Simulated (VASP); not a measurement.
# CsTeO3 (Pm-3m) in VASP: a series of runs, part 2 of 2

VASP 6.6.1.

## 3. Single point, PBEsol

This run uses another cell than the first one, of 15.09 Å³/atom, 1.030 times its volume.

Input file INCAR:

```
PREC = Accurate ; ENCUT = 520
EDIFF = 1E-7 ; ISMEAR = -1
SIGMA = 0.05 ; LREAL = F
LASPH = T ; NELM = 60
ALGO = Normal ; ISIF = 2
LWAVE = F ; LCHARG = T
GGA = PS ; LELF = T
LVHAR = T ; NBANDS = 24
```

Input file KPOINTS:

```
Automatic mesh
0
Gamma
  5 5 5
```

Input file POSCAR:

```
CsTeO3
1.0
    4.2259077818      0.0000000000      0.0000000000
    0.0000000000      4.2259077818      0.0000000000
    0.0000000000      0.0000000000      4.2259077818
Cs Te O
1 1 3
Direct
    0.0000000000      0.0000000000      0.0000000000
    0.5000000000      0.5000000000      0.5000000000
    0.5000000000      0.5000000000      0.0000000000
    0.0000000000      0.5000000000      0.5000000000
    0.5000000000      0.0000000000      0.5000000000
```

Potentials or basis: VASP PAW PBE potentials, release 64 (Cs_sv, Te, O).

The run is started by

```bash
$ cat potpaw_PBE.64/Cs_sv/POTCAR potpaw_PBE.64/Te/POTCAR potpaw_PBE.64/O/POTCAR > POTCAR
$ mpirun -np 1 vasp_std > vasp.out
```

OUTCAR:

```text
PREC = Accurate
   ENCUT = 520
   EDIFF = 1E-7
   ISMEAR = -1
   LREAL = F
   LASPH = T
   NELM = 60
   ISIF = 2
   GGA = PS

 ion  position               nearest neighbor table
   1  0.000  0.000  0.000-
   2  0.500  0.500  0.500-   3 2.11   4 2.11   5 2.11   3 2.11   5 2.11   4 2.11
   3  0.500  0.500  0.000-   2 2.11   2 2.11
   4  0.000  0.500  0.500-   2 2.11   2 2.11
   5  0.500  0.000  0.500-   2 2.11   2 2.11

  LATTYP: Found a simple cubic cell.
 ALAT       =     4.2259077818

  Lattice vectors:

 A1 = (   4.2259077818,   0.0000000000,   0.0000000000)
 A2 = (   0.0000000000,   4.2259077818,   0.0000000000)
 A3 = (   0.0000000000,   0.0000000000,   4.2259077818)

Analysis of symmetry for initial positions (statically):
=====================================================================
 Subroutine PRICEL returns:
 Original cell was already a primitive cell.

 Routine SETGRP: Setting up the symmetry group for a
 simple cubic supercell.

 Subroutine GETGRP returns: Found 48 space group operations
 (whereof 48 operations were pure point group operations)
 out of a pool of 48 trial point group operations.
[... 155 lines left out ...]

 val. band max:        4.0642073806   @ k =   0.4000   0.2000   0.0000
 cond. band min:       4.1534266736   @ k =   0.4000   0.2000   0.2000
 fundamental gap:      0.0892192930
 Fermi energy:         4.1369828688

 k-point     1 :       0.0000    0.0000    0.0000
  band No.  band energies     occupation
      1     -15.5492      2.00000
      2     -13.5051      2.00000
      3     -12.2632      2.00000
      4     -12.2632      2.00000
      5      -3.2866      2.00000
      6      -3.2866      2.00000
[... 259 lines left out ...]
     23      13.9380      0.00000
     24      15.5721      0.00000

------------------------ aborting loop because EDIFF is reached ----------------------------------------

  FORCE on cell =-STRESS in cart. coord.  units (eV):
  Direction    XX          YY          ZZ          XY          YZ          ZX
  --------------------------------------------------------------------------------------
  -------------------------------------------------------------------------------------
  Total       -0.8688216     -0.8688216     -0.8688216      0.0000000      0.0000000      0.0000000
  in kB      -18.4451062    -18.4451062    -18.4451062      0.0000000      0.0000000      0.0000000
  external PRESSURE =     -18.4451062 kB  Pullay stress =       0.0000000 kB

 VOLUME and BASIS-vectors are now :
 -----------------------------------------------------------------------------
  energy-cutoff  :      520.00
  volume of cell :       75.47
      direct lattice vectors                 reciprocal lattice vectors
     4.225907782  0.000000000  0.000000000     0.236635547  0.000000000  0.000000000
     0.000000000  4.225907782  0.000000000     0.000000000  0.236635547  0.000000000
     0.000000000  0.000000000  4.225907782     0.000000000  0.000000000  0.236635547

 POSITION                                       TOTAL-FORCE (eV/Angst)
 -----------------------------------------------------------------------------------
      0.00000      0.00000      0.00000         0.000000      0.000000      0.000000
      2.11295      2.11295      2.11295         0.000000      0.000000      0.000000
      2.11295      2.11295      0.00000         0.000000      0.000000      0.000000
      0.00000      2.11295      2.11295         0.000000      0.000000      0.000000
      2.11295      0.00000      2.11295         0.000000      0.000000      0.000000
 -----------------------------------------------------------------------------------
    total drift:                                0.000000     -0.000000     -0.000000

  FREE ENERGIE OF THE ION-ELECTRON SYSTEM (eV)
  ---------------------------------------------------
  free  energy   TOTEN  =       -25.7491490027 eV

  energy  without entropy=      -25.7267536469  energy(sigma->0) =      -25.73795132
```

OSZICAR:

```text
N       E                     dE             d eps       ncg     rms          rms(c)
DAV:   1     0.184171208115E+03    0.18417E+03   -0.16261E+04   480   0.126E+03
DAV:   2    -0.204785415748E+02   -0.20465E+03   -0.19643E+03   704   0.255E+02
DAV:   3    -0.307594107234E+02   -0.10281E+02   -0.10249E+02   616   0.609E+01
[... 15 lines left out ...]
DAV:  19    -0.257491525778E+02    0.12836E-03   -0.52372E-04   608   0.150E-01    0.240E-01
DAV:  20    -0.257491501272E+02    0.24506E-05   -0.11323E-05   568   0.210E-02    0.810E-02
DAV:  21    -0.257491496116E+02    0.51561E-06   -0.20606E-06   608   0.945E-03    0.509E-02
DAV:  22    -0.257491490609E+02    0.55068E-06   -0.62498E-07   568   0.576E-03    0.484E-03
DAV:  23    -0.257491490027E+02    0.58274E-07   -0.17861E-07   368   0.225E-03
   1 F= -.25749149E+02 E0= -.25737951E+02  d E =-.223954E-01
```

It took 36 s on 1 thread of Intel Xeon Platinum 8259CL at 2.50GHz (Skylake/Cascade Lake), shared host; peak memory 0.18 GiB.

What came out:

```yaml
Free_energy: -25.7491 eV
Pressure: -1.8 GPa
```

Levels at points of the mesh, in eV from the Fermi level:
| k point | band 15 | band 16 | band 17 | band 18 | band 19 | band 20 |
| --- | --- | --- | --- | --- | --- | --- |
| (0.00, 0.00, 0.00) | -0.66 | -0.66 | -0.66 | 6.50 | 6.50 | 8.01 |

Caveat: the PAW data sets were made with another functional, which shifts forces and pressure a little; spin-orbit coupling is left out, which moves the levels of the heavy elements; an odd number of electrons without spin polarisation forces a metal; a magnetic or distorted state may lie lower.

## 4. Relaxation of cell and atoms, PBEsol

This run uses another cell than the first one, of 20.76 Å³/atom, 1.418 times its volume.

Input file INCAR:

```
SYSTEM = CsTeO3
PREC = Accurate
ENCUT = 600
EDIFF = 1E-7
ISMEAR = -1
SIGMA = 0.05
LREAL = .FALSE.
LASPH = .TRUE.
NELM = 80
ALGO = Normal
ISIF = 3
LWAVE = .FALSE.
LCHARG = .FALSE.
GGA = PS
IBRION = 2
NSW = 60
EDIFFG = -0.03
```

Input file KPOINTS:

```
Automatic mesh
0
G
  5 5 5
  0 0 0
```

Changes to POSCAR since step 3:

```diff
@@ -2,5 +2,5 @@
 1.0
-    4.2259077818      0.0000000000      0.0000000000
-    0.0000000000      4.2259077818      0.0000000000
-    0.0000000000      0.0000000000      4.2259077818
+    4.7000000000      0.0000000000      0.0000000000
+    0.0000000000      4.7000000000      0.0000000000
+    0.0000000000      0.0000000000      4.7000000000
 Cs Te O
```

The run is started by

```bash
$ cat potpaw_PBE.64/Cs_sv/POTCAR potpaw_PBE.64/Te/POTCAR potpaw_PBE.64/O/POTCAR > POTCAR
$ mpirun -np 1 vasp_std > vasp.out
```

It took 2.3 min on 1 thread of Intel Xeon Platinum 8259CL at 2.50GHz (Skylake/Cascade Lake), shared host; peak memory 0.25 GiB.

It converged, with:

```yaml
Free_energy: -25.8028 eV
Relaxed_volume: 14.85 Å³/atom
Relaxed_cell: a = 4.203 Å, b = 4.203 Å, c = 4.203 Å, α = 90.00°, β = 90.00°, γ = 90.00°
Space_group_after_relaxing_to_0.05_Å: Pm-3m (No. 221)
Energy_gained_by_relaxing: 432.2 meV/atom
Ionic_steps: 3
Pressure_after_relaxing: 0.1 GPa
```

Step by step:
```csv
step,energy change (eV),largest force (eV/Å),pressure (GPa),volume (Å³)
1,0.0000,0.0000,-16.29,103.82
2,-2.1563,0.0000,-1.55,75.22
3,-2.1610,0.0000,0.07,74.23
```

Final structure:
```
CELL_PARAMETERS angstrom
4.20263 0.00000 0.00000
0.00000 4.20263 0.00000
0.00000 0.00000 4.20263
ATOMIC_POSITIONS crystal
Cs 0.00000 0.00000 0.00000
Te 0.50000 0.50000 0.50000
O 0.50000 0.50000 0.00000
O 0.00000 0.50000 0.50000
O 0.50000 0.00000 0.50000
```

Levels at points of the mesh, in eV from the Fermi level:
```
           k point  band 13  band 14  band 15  band 16  band 17  band 18  band 19  band 20
(0.00, 0.00, 0.00)    -1.54    -1.54    -0.74    -0.74    -0.74     6.41     6.41     7.94
```

Caveat: the volume moved by over 15 % at a fixed basis, so the end points are rough; the PAW data sets were made with another functional, which shifts forces and pressure a little; spin-orbit coupling is left out, which moves the levels of the heavy elements; an odd number of electrons without spin polarisation forces a metal; a magnetic or distorted state may lie lower.

## 5. Overview

| task | cell | cutoff (eV) | gap on the mesh (eV) | pressure (GPa) |
| --- | --- | --- | --- | --- |
| single point | a = 4.184 Å, 5 atoms | 520 | none | 1.9 |
| single point | a = 4.226 Å, 5 atoms | 520 | none | -1.8 |
| relaxation of cell and atoms | relaxed from a = 4.700 Å, 5 atoms | 600 | none | 0.1 |

Alike in all rows: level PBEsol; potentials or basis VASP PAW PBE potentials, release 64 (Cs_sv, Te, O); no spin polarisation; k mesh 5 × 5 × 5; smearing fermi-dirac 0.05 eV.

Caveats: the PAW data sets were made with another functional, which shifts forces and pressure a little; spin-orbit coupling is left out, which moves the levels of the heavy elements; an odd number of electrons without spin polarisation forces a metal; a magnetic or distorted state may lie lower; the volume moved by over 15 % at a fixed basis, so the end points are rough (some runs).

Total energies depend on the potentials used, so only differences within one code and one set of settings carry meaning.
